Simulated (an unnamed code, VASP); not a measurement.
# Cu (generalised stacking fault on (111) of Cu) in two plane-wave programs, part 2 of 2

One calculation is typed for both programs; each brings its own data sets. How far apart do they land? The cell is taken from a series of runs on this material, whose earlier steps may have relaxed, scaled, displaced or heated it; both programs get it as it stands.

VASP 6.6.1 and the unnamed code.

So far. Step 2 (VASP: single point, r2SCAN): The run ends at a pressure of -6.45 GPa, with forces up to 0.11 eV/Å.

**3. The unnamed code: single point, r2SCAN**

Level of this step: the unnamed code beside VASP: Kohn-Sham DFT, plane waves, r2SCAN (unnamed code).

The unnamed code runs on its default PAW (the set named soft_2) files.

The same cell, functional, mesh and smearing now go to the unnamed code, which takes its cutoff from its data sets.

Contents of input.yaml:

```yaml
crystal:
  lattice:
    - [2.57034, 0.0, 0.0]
    - [-1.28516, 2.22598, 0.0]
    - [0.38555, -0.2226, 25.18402]
  atoms:
    - { symbol: Cu, position: [0.98007, 0.01993, 0.1992] }
    - { symbol: Cu, position: [0.30511, 0.69489, 0.28216] }
    - { symbol: Cu, position: [0.63012, 0.36988, 0.36541] }
    - { symbol: Cu, position: [0.95513, 0.04487, 0.44869] }
    - { symbol: Cu, position: [0.28013, 0.71987, 0.53196] }
    - { symbol: Cu, position: [0.60514, 0.39486, 0.61524] }
    - { symbol: Cu, position: [0.93014, 0.06986, 0.69851] }
    - { symbol: Cu, position: [0.25515, 0.74485, 0.78178] }
    - { symbol: Cu, position: [0.58015, 0.41985, 0.86506] }
    - { symbol: Cu, position: [0.90516, 0.09484, 0.94834] }
    - { symbol: Cu, position: [0.23017, 0.76983, 0.03159] }
    - { symbol: Cu, position: [0.55521, 0.44479, 0.11454] }
kpoints:
  mp_grid: { grid: [12, 12, 1] }
hamiltonian:
  xc: r2scan
scf:
  occupations: { method: fermi_dirac, width: 0.1 }
output:
  forces: true
```

The run is started by

```
> dft run input.yaml --threads 6 --pin off --max-ram 102400MiB --backend cuda --events-out ev --progress --plain --runs-dir out
```

Numbers of over 12 decimals in the logs are rounded to 6 here.

The program printed:

```text
Warning: the atoms were moved onto the symmetric positions of the space group found under crystal.symmetry.tolerance 1.0e-5 (fractional; no operation is sought that the atoms, as they stand in a round, miss by more than twice it, and no atom is moved by as much as it), and the run uses the moved positions. Before a round's move an operation carried an atom to 1.68e-4 Å from where it should land, the largest such dist [...]
Engine: dft, x86_64-unknown-linux-gnu
Pseudopotentials: kind: paw
Pseudopotential: Cu, paw, valence charge 19, recommended cutoff 500 eV (meta_gga), Cu.paw
Functional definition: r2SCAN
  parameter k0 = 0.174
  parameter k1 = 0.065
  parameter a1 = 4.9479
  exchange = r2scan_x(k0 = k0, k1 = k1, a1 = a1)
  correlation = r2scan_c
device memory: the entry about to start is reckoned to put 7.1 GiB on a device that reports 73.4 GiB free
GPU FFT provider: cuFFT
GPU libraries: cuBLAS 13.8.2, cuFFT 12.4.0, cuSOLVER 12.3.4
Crystal: 12 atoms, lattice volume = 144.091 Å³
Basis set: ecut = 500 eV, 3695 PW (Γ), exchange–correlation on 80×80×768 points (64 copies of the dense FFT grid, shifted against one another)
Bands: 127, of which v1, the nominal top of the filled ones, is band 114 counted from 1 (113 counted from 0)
Symmetry: 4 space group operations
Space group: C2/m (ITA 12), of the structure as read, at distance tolerance 5.2e-5 Å
k-points: 43 of 144
Non-local potential: Cu, projectors of the file, l = 0: 3, l = 1: 2, l = 2: 3, l = 3: 1
PAW form: soft (Blöchl's): semilocal exchange-correlation on the pseudo side does not see the compensation charge
PAW frozen core: Cu, regenerated for the run's functional (the file was generated under x = pbe(κ = 0.804, μ = 0.219515), c = pbe(β = 0.066725))
PAW one-centre angular grid: Cu, 590 points (default); XC on 160 Gauss nodes
Initial density: superposition of atomic densities (neutral atoms: chi_scale 0, normalization atom), corrected by the library's trained network
Initial wavefunctions: pseudopotential atomic-orbital guess
GPU buffer pool allocated for 76800 grid points (all kernels)
GPU transforms: local potential and band sums: pruned to the plane-wave sphere, on 20×20×192
Functional: x = r2scan, c = r2scan; τ floored in thin density (d = 2e-4 eV/Å³)
SCF iter   1: F=—  HF=-79574.919950 eV  |F-HF|=—  |Δ(HF+E_count)|=         —  Δρ=3.99e-2  dr2=1.26e0  dr2_τ=1.06e-2  ethr=1.77e-3  ⟨swp⟩=3.9  Hψ=15773  notcnv=0  defer=57
preconditioner: auto → Kerker (q_TF=auto, 2.945 Å⁻¹)  [metal: Δε(μ)=0.016 eV  Ē_g=8.123 eV  σ=0.100 eV  W_gap=0.04  n_scr=64 (ndim 8)  ℏωp=35.5 eV  f_vac=0.000  D(μ)=4.25/eV (n_scr^D=18)]
SCF iter   2: F=—  HF=-79574.789399 eV  |F-HF|=—  |Δ(HF+E_count)|=   1.31e-1  Δρ=1.20e-2  dr2=7.59e-2  dr2_τ=1.45e-2  ethr=5.54e-4  ⟨swp⟩=2.0  Hψ=9637  notcnv=0  defer=130
SCF iter   3: F=—  HF=-79574.713774 eV  |F-HF|=—  |Δ(HF+E_count)|=   7.56e-2  Δρ=9.09e-3  dr2=8.00e-2  dr2_τ=5.12e-4  ethr=3.33e-5  ⟨swp⟩=2.0  Hψ=10662  notcnv=0  defer=130
SCF iter   4: F=—  HF=-79574.692902 eV  |F-HF|=—  |Δ(HF+E_count)|=   2.09e-2  Δρ=1.45e-3  dr2=2.60e-3  dr2_τ=1.43e-4  ethr=3.33e-5  ⟨swp⟩=1.4  Hψ=6461  notcnv=0  defer=127
SCF iter   5: F=—  HF=-79574.696480 eV  |F-HF|=—  |Δ(HF+E_count)|=   3.58e-3  Δρ=9.66e-4  dr2=1.89e-3  dr2_τ=9.63e-6  ethr=1.14e-6  ⟨swp⟩=2.0  Hψ=10251  notcnv=0  defer=127
SCF iter   6: F=—  HF=-79574.697933 eV  |F-HF|=—  |Δ(HF+E_count)|=   1.45e-3  Δρ=2.29e-4  dr2=1.07e-4  dr2_τ=1.99e-6  ethr=8.28e-7  ⟨swp⟩=2.2  Hψ=7109  notcnv=0  defer=127
SCF iter   7: F=—  HF=-79574.693340 eV  |F-HF|=—  |Δ(HF+E_count)|=   4.59e-3  Δρ=9.69e-5  dr2=2.87e-5  dr2_τ=1.55e-7  ethr=4.70e-8  ⟨swp⟩=2.3  Hψ=7322  notcnv=0  defer=127
SCF iter   8: F=—  HF=-79574.695288 eV  |F-HF|=—  |Δ(HF+E_count)|=   1.95e-3  Δρ=5.91e-5  dr2=1.13e-5  dr2_τ=2.50e-8  ethr=1.26e-8  ⟨swp⟩=2.2  Hψ=7536  notcnv=0  defer=127
SCF iter   9: F=—  HF=-79574.695288 eV  |F-HF|=—  |Δ(HF+E_count)|=   4.33e-7  Δρ=3.06e-5  dr2=1.95e-6  dr2_τ=1.65e-8  ethr=4.97e-9  ⟨swp⟩=1.0  Hψ=5334  notcnv=0  defer=127
SCF iter  10: F=—  HF=-79574.695288 eV  |F-HF|=—  |Δ(HF+E_count)|=   2.84e-7  Δρ=3.37e-5  dr2=3.30e-6  dr2_τ=5.37e-9  ethr=8.57e-10  ⟨swp⟩=2.0  Hψ=8084  notcnv=0  defer=127
SCF iter  11: F=—  HF=-79574.695288 eV  |F-HF|=—  |Δ(HF+E_count)|=   1.31e-7  Δρ=6.59e-6  dr2=2.08e-7  dr2_τ=9.05e-10  ethr=8.57e-10  ⟨swp⟩=2.4  Hψ=7733  notcnv=0  defer=127
SCF iter  12: F=-79574.695288 eV  HF=-79574.695288 eV  |F-HF|=3.97e-8  |Δ(HF+E_count)|=  1.89e-10  Δρ=3.12e-6  dr2=4.18e-8  dr2_τ=3.68e-10  ethr=4.39e-11  ⟨swp⟩=3.1  Hψ=13956  notcnv=0
SCF 1 converged in 12 iterations: F = -79574.695288 eV  dr2 = 4.18e-8
  greatest PAW one-centre occupation: 1.000 electrons in one spin orbital (limit 2), on the Cu atom at site 11 (counted from 0), in its partial waves of l = 0
SCF converged after 12 iterations
Free energy (F): -79574.695288 eV
Harris-Foulkes:  -79574.695288 eV  (|F-HF|=3.97e-8)
Internal energy: -79574.554199 eV  (E = F + TS)
E sigma→0 (E₀):  -79574.624743 eV
Entropy (-TS):   -0.141089 eV (-11.757 meV/atom)
Fermi energy:    16.143685 eV
--- Per-component energies (eV) ---
  E_band       = -4705.366286
  E_kinetic    = 3592.965587
  E_local      = -49107.733369  (includes V_loc(G=0)·N_el)
  E_nonlocal   = 4749.983999
  E_hartree    = 21674.080275
  E_xc         = -1001.794380
  E_vxc        = -1490.208371  (∫ρ·V_xc dr)
  E_paw        = -20143.943601  (= ΣΔE_a)
  E_vpaw       = -5905.732817  (= ΣTr[D̂ρ^β])
  E_aug_tail   = 0.001683  (compensation charges beyond the density's cutoff)
  E_vtau       = 107.195592  (kinetic-family band-sum trace: ∫τ·v_τ [+ j·A + Jᵃ·Aᵃ] dr)
  E_ewald      = -39334.501096
  E_core_change = -3.613296  (= ΣΔE_core)
  E_smearing   = -0.141089  (= −TS)
  E_closure    = -0.000000  (closes the sum)
  Σ components = -79574.695288   (vs F -79574.695288, Δ=0.00e0)
--- Forces (eV/Å), atoms counted from 1 ---
  atom   1  Cu    -0.09632671     0.05561454     0.00224716
  atom   2  Cu     0.00364010    -0.00210163     0.02800465
  atom   3  Cu    -0.00236598     0.00136600     0.00221605
  atom   4  Cu    -0.00086791     0.00050109    -0.00082040
  atom   5  Cu     0.00095384    -0.00055070    -0.00007786
  atom   6  Cu    -0.00004907     0.00002833    -0.00014024
  atom   7  Cu     0.00004907    -0.00002833     0.00014024
  atom   8  Cu    -0.00095384     0.00055070     0.00007786
  atom   9  Cu     0.00086791    -0.00050109     0.00082040
  atom  10  Cu     0.00236598    -0.00136600    -0.00221605
  atom  11  Cu    -0.00364010     0.00210163    -0.02800465
  atom  12  Cu     0.09632671    -0.05561454    -0.00224716
  max |Σ_I F_I| component: 1.39e-17 eV/Å
```

The job ended after 4.2 s (1 × NVIDIA H100 80GB HBM3 with 6 threads of AMD EPYC 7R13 (Zen 3), shared host; peak memory 1 GiB).

Reading the cycles: dr2 is the Hartree energy of the density residual (eV), the measure of convergence; HF is the Harris–Foulkes estimate of the energy, which meets the free energy F at convergence.

**4. Differences**

Known differences besides the potentials themselves: VASP keeps PBE cores, the unnamed code makes them for the functional; the data sets hold 228 valence electrons in the unnamed code (on its default PAW (the set named soft_2) files) and 132 in VASP; the cutoff is 500 eV in the unnamed code and 580 eV in VASP. Total energies have different zeros and are not compared.

Forces on 9 of the 12 atoms, those with the largest forces and the largest differences (eV/Å; atoms numbered as in POSCAR):

| atom | unnamed code x, y, z | VASP x, y, z |
| --- | --- | --- |
| Cu1 | -0.096, 0.056, 0.002 | -0.096, 0.056, 0.003 |
| Cu2 | 0.004, -0.002, 0.028 | 0.004, -0.003, 0.028 |
| Cu3 | -0.002, 0.001, 0.002 | -0.002, 0.001, 0.003 |
| Cu4 | -0.001, 0.001, -0.001 | -0.002, 0.001, 0.000 |
| Cu7 | 0.000, 0.000, 0.000 | -0.001, 0.001, 0.000 |
| Cu9 | 0.001, -0.001, 0.001 | 0.002, -0.001, 0.000 |
| Cu10 | 0.002, -0.001, -0.002 | 0.002, -0.001, -0.003 |
| Cu11 | -0.004, 0.002, -0.028 | -0.004, 0.003, -0.028 |
| Cu12 | 0.096, -0.056, -0.002 | 0.096, -0.056, -0.003 |

The forces differ by 0.6 meV/Å r.m.s., which is 2.4 % of the r.m.s. force of 0.027 eV/Å (both taken over all components).

**5. Summary of results**

| Quantity | Value |
| --- | --- |
| r.m.s. force difference (single point, r2SCAN) | 0.64 meV/Å |

**Reading.** The r.m.s. force difference is 0.64 meV/Å (single point, r2SCAN), within the 12 meV/Å picked in this series as the mark of a large difference. The data sets hold unlike numbers of valence electrons (228 in the unnamed code and 132 in VASP), so part of the differences may come from the potentials. Such differences can come from data sets, numerical settings and the points named under the comparisons, not from the functional's error against experiment.

[Lines on the potential files, build, host, timing and source positions are cut from VASP's logs without a mark.]

[Logs are printed without paths, hosts, clocks, repeated set-up lines and the standing remarks that a program may print on its own settings, such as how far it seeks lower states.]

[Hosts, paths, dates, database ids (printed as entryN), source tags and the programs' standing remarks are cut or masked in the printed files.]

[VASP runs that did not converge can be left out without a line of their own.]
